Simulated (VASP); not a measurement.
Energy against volume of TlBr (CsCl type). Computed with HSE06 screened hybrid, VASP's PBE PAW potentials (set 64) (plane waves; VASP). Settings: 520 eV cut-off, 6×6×6 Γ-centred mesh, Gaussian smearing of 0.050 eV, potentials Tl_d Br.

```tsv
V (Å³/atom)	E (eV/atom)
30.174	-3.29102
31.168	-3.30148
32.163	-3.30673
33.158	-3.30686
```

Problem. Fit these four points and predict the energy of the run at 34.152 Å³/atom.

Solution. A cubic in V^(−2/3), the third-order Birch-Murnaghan form, passes through the four points with V0 = 32.68 Å³/atom and B0 = 27 GPa, and gives -3.3020 eV/atom there. The run gave -3.3040 eV/atom, -2.0 meV/atom from the fit; all five points give B0 = 20 GPa.

The compound is TlBr in the CsCl type structure. It was relaxed first. The cell's shape comes from a PBE relaxation.
